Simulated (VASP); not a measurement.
# TaAlO3 (P-1) in VASP: single point with PBE

Aim: the single point of TaAlO3 with PBE.

All numbers are computed with VASP 6.6.1; they aren't measurements. Logs are shortened: lines on timing, memory, paths and dates and some standing lists are left out, and cuts for length are marked.

### 1 The crystal as given

The typed cell holds 10 atoms: a = 4.798 Å, b = 4.963 Å, c = 5.557 Å, α = 67.38°, β = 67.12°, γ = 61.40°.

The cell was built by a generator and needn't be a form met in nature.

### 2 Single point, PBE

Contents of INCAR:

```
SYSTEM = TaAlO3
PREC = Normal ; ENCUT = 520
EDIFF = 1E-5 ; ISMEAR = 0
SIGMA = 0.15 ; LREAL = Auto
LASPH = .TRUE. ; NELM = 80
ALGO = Fast ; ISIF = 2
LWAVE = .FALSE. ; LCHARG = .FALSE.
GGA = PE ; NBANDS = 43
```

Contents of KPOINTS:

```
Automatic mesh
0
G
  6 5 5
  0 0 0
```

Contents of POSCAR:

```
TaAlO3
1.0
    4.7977410000      0.0000000000      0.0000000000
    2.3758830000      4.3569920000      0.0000000000
    2.1606460000      1.2564160000      4.9629210000
Ta Al O
2 2 6
Direct
    0.3245910000      0.8745060000      0.4681390000
    0.6754090000      0.1254940000      0.5318610000
    0.1494670000      0.6574840000      0.0423860000
    0.8505330000      0.3425160000      0.9576140000
    0.7698350000      0.9580480000      0.2008680000
    0.0602820000      0.2916370000      0.2214980000
    0.4415750000      0.5575780000      0.2368440000
    0.2301650000      0.0419520000      0.7991320000
    0.9397180000      0.7083630000      0.7785020000
    0.5584250000      0.4424220000      0.7631560000
```

Potentials or basis: VASP PAW PBE potentials, release 64 (Ta_pv, Al, O).

Command:

```sh
cat potpaw_PBE.64/Ta_pv/POTCAR potpaw_PBE.64/Al/POTCAR potpaw_PBE.64/O/POTCAR > POTCAR
mpirun -np 1 vasp_std > vasp.out
```

OUTCAR:

```text
SYSTEM = TaAlO3
   PREC = Normal
   ENCUT = 520
   EDIFF = 1E-5
   ISMEAR = 0
   LREAL = Auto
   LASPH = .TRUE.
   NELM = 80
   ISIF = 2
   GGA = PE

 ion  position               nearest neighbor table
   1  0.325  0.875  0.468-   6 2.10   8 2.11   7 2.14   5 2.20   9 2.23  10 2.23   2 2.67   2 2.71
                             3 2.86   2 3.20   3 3.44
   2  0.675  0.125  0.532-   9 2.10   5 2.11  10 2.14   8 2.20   6 2.23   7 2.23   1 2.67   1 2.71
                             4 2.86   1 3.20   4 3.44
   3  0.149  0.657  0.042-   7 1.86   5 1.87   6 1.87   9 1.96   8 1.98  10 2.07   4 2.82   1 2.86
                             4 2.88   4 2.91   1 3.44
   4  0.851  0.343  0.958-  10 1.86   8 1.87   9 1.87   6 1.96   5 1.98   7 2.07   3 2.82   2 2.86
                             3 2.88   3 2.91   2 3.44
   5  0.770  0.958  0.201-   3 1.87   4 1.98   2 2.11   1 2.20
   6  0.060  0.292  0.221-   3 1.87   4 1.96   1 2.10   2 2.23
   7  0.442  0.558  0.237-   3 1.86   4 2.07   1 2.14   2 2.23
   8  0.230  0.042  0.799-   4 1.87   3 1.98   1 2.11   2 2.20
   9  0.940  0.708  0.779-   4 1.87   3 1.96   2 2.10   1 2.23
  10  0.558  0.442  0.763-   4 1.86   3 2.07   2 2.14   1 2.23

  Warning from LATTYP: Got some problem with cell dimensions!
  Tried to take original basis but could not verify dimensions!
  LATTYP: Found a triclinic cell.
 ALAT       =     4.9626806584
 B/A-ratio  =     1.0044681395
 C/A-ratio  =     1.1197089182
 COS(alpha) =     0.0087155194
 COS(beta)  =     0.3846633721
 COS(gamma) =     0.5347723690

  Lattice vectors:

 A1 = (   2.3758830000,   4.3569920000,   0.0000000000)
 A2 = (  -2.4218580000,   4.3569920000,   0.0000000000)
 A3 = (   2.1606460000,   1.2564160000,   4.9629210000)

Analysis of symmetry for initial positions (statically):
=====================================================================
 Subroutine PRICEL returns:
 Original cell was already a primitive cell.

 Routine SETGRP: Setting up the symmetry group for a
 triclinic supercell.

 Subroutine GETGRP returns: Found  2 space group operations
 (whereof  2 operations were pure point group operations)
 out of a pool of  2 trial point group operations.

The static configuration has the point symmetry S_2 .

Analysis of symmetry for dynamics (positions and initial velocities):
=====================================================================
 Subroutine PRICEL returns:
 Original cell was already a primitive cell.

 Routine SETGRP: Setting up the symmetry group for a
[... 132 lines left out ...]
   PSTRESS=    0.0 pullay stress
   NELECT =      64.0000    total number of electrons
   NUPDOWN=      -1.0000    fix difference up-down
   EMIN   =  10.00;   EMAX   =-10.00  energy-range for DOS
   EFERMI =   0.00;   METHOD = LEGACY
   ISMEAR =     0;   SIGMA  =   0.15  broadening in eV -4-tet -1-fermi 0-gaus
   EFERMI_NEDOS =   21; number of points for ismear=-14 and -15
   IALGO  =     68    algorithm
   IMIX   =      4    mixing-type and parameters
     AMIX     =   0.40;   BMIX     =  1.00
     AMIX_MAG =   1.60;   BMIX_MAG =  1.00
  volume/ion in A,a.u.               =      10.37        70.01
  Fermi-wavevector in a.u.,A,eV,Ry     =   1.393631  2.633581 26.425341  1.942208
  Thomas-Fermi vector in A             =   2.517259
   LORBIT       =      0    0 simple, 1 ext, 2 COOP (PROOUT), +10 PAW based schemes
   GGA     = PE    functional components
   LHFCALC =     F    Hartree Fock is set to
   AEXX    =    0.0000 exact exchange contribution
   IVDW    =     0    specifies the selected vdW correction
   LEPSILON=     F    determine dielectric tensor
   LRPA    =     F    only Hartree local field effects (RPA)
 non-spin polarized calculation
 RMM-DIIS sequential band-by-band and
 Gauss-broadening in eV      SIGMA  =   0.15
  energy-cutoff  :      520.00
  volume of cell :      103.74
 maximum number of plane-waves:      2813
   NGX = 17   NGY = 19   NGZ = 21

 number of electron      64.0000028 magnetization

 Free energy of the ion-electron system (eV)
  ---------------------------------------------------
  ext. energy  EPLUGINS =         0.00000000
  ---------------------------------------------------
  free energy    TOTEN  =       -85.75568932 eV

  energy without entropy =      -85.73446567  energy(sigma->0) =      -85.74507750

 E-fermi :   7.7306     XC(G=0): -11.6913

 val. band max:        7.7268892801   @ k =   0.1667   0.4000   0.2000
 cond. band min:       7.7324793789   @ k =   0.1667  -0.4000   0.4000
 fundamental gap:      0.0055900988
 Fermi energy:         7.7305942804

 k-point     1 :       0.0000    0.0000    0.0000
  band No.  band energies     occupation
      1     -28.2281      2.00000
      2     -28.2111      2.00000
      3     -28.1717      2.00000
      4     -27.9224      2.00000
      5     -27.9027      2.00000
      6     -27.1143      2.00000
[... 1093 lines left out ...]
     42      14.2362      0.00000
     43      14.9676      0.00000

 [... further k-points ...]

------------------------ aborting loop because EDIFF is reached ----------------------------------------

  FORCE on cell =-STRESS in cart. coord.  units (eV):
  Direction    XX          YY          ZZ          XY          YZ          ZX
  --------------------------------------------------------------------------------------
  -------------------------------------------------------------------------------------
  Total        0.0909797     -0.0868685     -0.0229485      0.0165266      0.0383711     -0.0011548
  in kB        1.4050572     -1.3415653     -0.3544091      0.2552303      0.5925887     -0.0178347
  external PRESSURE =      -0.0969724 kB  Pullay stress =       0.0000000 kB

 VOLUME and BASIS-vectors are now :
 -----------------------------------------------------------------------------
  energy-cutoff  :      520.00
  volume of cell :      103.74
      direct lattice vectors                 reciprocal lattice vectors
     4.797741000  0.000000000  0.000000000     0.208431426 -0.113658387 -0.061968408
     2.375883000  4.356992000  0.000000000     0.000000000  0.229516143 -0.058104442
     2.160646000  1.256416000  4.962921000     0.000000000  0.000000000  0.201494241

 POSITION                                       TOTAL-FORCE (eV/Angst)
 -----------------------------------------------------------------------------------
      4.64651      4.39839      2.32334        -0.007491     -0.029292     -0.000012
      4.68776      1.21502      2.63958         0.007491      0.029292      0.000012
      2.37079      2.91791      0.21036         0.002424     -0.011709     -0.002538
      6.96348      2.69550      4.75256        -0.002424      0.011709      0.002538
      6.40368      4.42658      0.99689        -0.008167     -0.005883      0.006850
      1.46069      1.54895      1.09928         0.003909     -0.007763      0.004429
      3.95504      2.72694      1.17544        -0.011645     -0.006799     -0.014154
      2.93059      1.18683      3.96603         0.008167      0.005883     -0.006850
      7.87358      4.06445      3.86364        -0.003909      0.007763     -0.004429
      5.37923      2.88647      3.78748         0.011645      0.006799      0.014154
 -----------------------------------------------------------------------------------
    total drift:                               -0.000000      0.000000     -0.000000

  FREE ENERGIE OF THE ION-ELECTRON SYSTEM (eV)
  ---------------------------------------------------
  free  energy   TOTEN  =       -85.7556893249 eV

  energy  without entropy=      -85.7344656689  energy(sigma->0) =      -85.74507750
```

OSZICAR:

```text
N       E                     dE             d eps       ncg     rms          rms(c)
DAV:   1     0.519315829344E+03    0.51932E+03   -0.34907E+04  6544   0.149E+03
DAV:   2    -0.588489753538E+02   -0.57816E+03   -0.55593E+03  7972   0.403E+02
DAV:   3    -0.961368636578E+02   -0.37288E+02   -0.36815E+02  8028   0.103E+02
DAV:   4    -0.966858961596E+02   -0.54903E+00   -0.54616E+00  8056   0.132E+01
DAV:   5    -0.966970230504E+02   -0.11127E-01   -0.11111E-01  8151   0.164E+00    0.331E+01
RMM:   6    -0.856776151926E+02    0.11019E+02   -0.42028E+01  7758   0.267E+01    0.147E+01
RMM:   7    -0.857747545976E+02   -0.97139E-01   -0.37235E+00  8297   0.766E+00    0.839E+00
RMM:   8    -0.857736718700E+02    0.10827E-02   -0.67914E-01  8287   0.442E+00    0.112E+00
RMM:   9    -0.857534188041E+02    0.20253E-01   -0.20637E-01  8292   0.170E+00    0.479E-01
RMM:  10    -0.857551689953E+02   -0.17502E-02   -0.29371E-02  8961   0.641E-01    0.359E-01
RMM:  11    -0.857556676674E+02   -0.49867E-03   -0.48070E-03  8784   0.320E-01    0.111E-01
RMM:  12    -0.857556717050E+02   -0.40375E-05   -0.93881E-04  8553   0.140E-01    0.971E-02
RMM:  13    -0.857556873485E+02   -0.15644E-04   -0.22072E-04  8763   0.705E-02    0.185E-02
RMM:  14    -0.857556893249E+02   -0.19763E-05   -0.43147E-05  6543   0.296E-02
   1 F= -.85755689E+02 E0= -.85745077E+02  d E =-.212237E-01
```

stdout:

```text
POSCAR found type information on POSCAR TaAlO
 POSCAR found :  3 types and      10 ions
 scaLAPACK will be used
 LDA part: xc-table for (Slater+PW92), standard interpolation
 POSCAR, INCAR and KPOINTS ok, starting setup
 FFT: planning ... GRIDC
 FFT: planning ... GRID_SOFT
 FFT: planning ... GRID
 WAVECAR not read
 entering main loop
```

It took 3 min on 1 thread of Intel Xeon Platinum 8488C (Sapphire Rapids), shared host; peak memory 0.31 GiB.

What came out:

```
Free energy            : -85.7557 eV
Pressure               : 0.0 GPa
Largest force          : 0.030 eV/Å
Band gap on the k mesh : none (metal or under the smearing width)
```

Forces in eV/Å, atoms in the order of the input:
```
Ta  -0.007 -0.029  0.000
Ta   0.007  0.029  0.000
Al   0.002 -0.012 -0.003
Al  -0.002  0.012  0.003
O   -0.008 -0.006  0.007
O    0.004 -0.008  0.004
O   -0.012 -0.007 -0.014
O    0.008  0.006 -0.007
O   -0.004  0.008 -0.004
O    0.012  0.007  0.014
```

Stress tensor (GPa, compression positive):
```
 0.14  0.03  0.00
 0.03 -0.13  0.06
 0.00  0.06 -0.04
```

Spin-orbit coupling is left out, which matters for the levels of Ta.
